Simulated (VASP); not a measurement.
VASP runs on CoO (rock salt, AFM-II order) share one base input (PBE GGA, plane waves, VASP's PBE PAW potentials (set 64)) and change the settings named in each case.

### INCAR
```
! general
SYSTEM  = CoO
PREC    = Accurate
ENCUT   = 520   ! plane-wave cut-off (eV)
LREAL   = F
LASPH   = T

! electronic loop
EDIFF   = 1E-6   ! SCF stop (eV)
NELM    = 100
ALGO    = Normal
LMAXMIX = 4   ! l cut-off of mixed one-centre charges

! smearing
ISMEAR  = 0
SIGMA   = 0.05

! functional
GGA     = PE   ! PBE

! spin
ISPIN   = 2
MAGMOM  = 3.0 -3.0 0.0 0.0

! ions
ISIF    = 2   ! forces and stress, cell fixed

! output
LWAVE   = F
LCHARG  = F
LORBIT  = 10
```

### POSCAR
```
CoO
1
    4.2600000000     2.1300000000     2.1300000000
    2.1300000000     4.2600000000     2.1300000000
    2.1300000000     2.1300000000     4.2600000000
Co O
2 2
Direct
  0.0000000000   0.0000000000   0.0000000000
  0.5000000000   0.5000000000   0.5000000000
  0.2500000000   0.2500000000   0.2500000000
  0.7500000000   0.7500000000   0.7500000000
```

File KPOINTS:
```
Automatic mesh
0
Gamma
8 8 8
0 0 0
```

POTCAR, in this order: Co O (PBE.64 set). Program: vasp_std.

```tsv
change	E(σ→0) (eV/atom)	pressure (GPa)	−TS (eV)
base run	-6.5956	-3.67	-0.0085
ENCUT = 800, POTCAR Co O_h (PBE.64 set)	-6.5974	-6.58	-0.0085
POTCAR Co_pv O (PBE.64 set)	-6.5899	___	___
POTCAR Co O_s (PBE.64 set)	-6.5955	-3.58	-0.0085
POTCAR Co_sv O (PBE.64 set)	-6.6283	-5.41	-0.0083
ENCUT = 800	-6.5983	-3.70	-0.0085
```

Problem. Some entries are withheld; supply them.

Solution. 
- POTCAR Co_pv O (PBE.64 set), pressure (GPa): -3.02
- POTCAR Co_pv O (PBE.64 set), −TS (eV): -0.0086

Energies of different potentials or functionals have different zeros.

Left out are runs that ran out of time, are held back, or changed the cell or the kind of run, fixed moments of cells without a moment, rows past the twelfth, gaps on odd meshes, pressures of charged cells and columns that move by less than the noise.

The compound is CoO in the rock salt, AFM-II order structure. The cell was not relaxed at this level. The spin order is the one that the start imposed; others were not tried in this run.
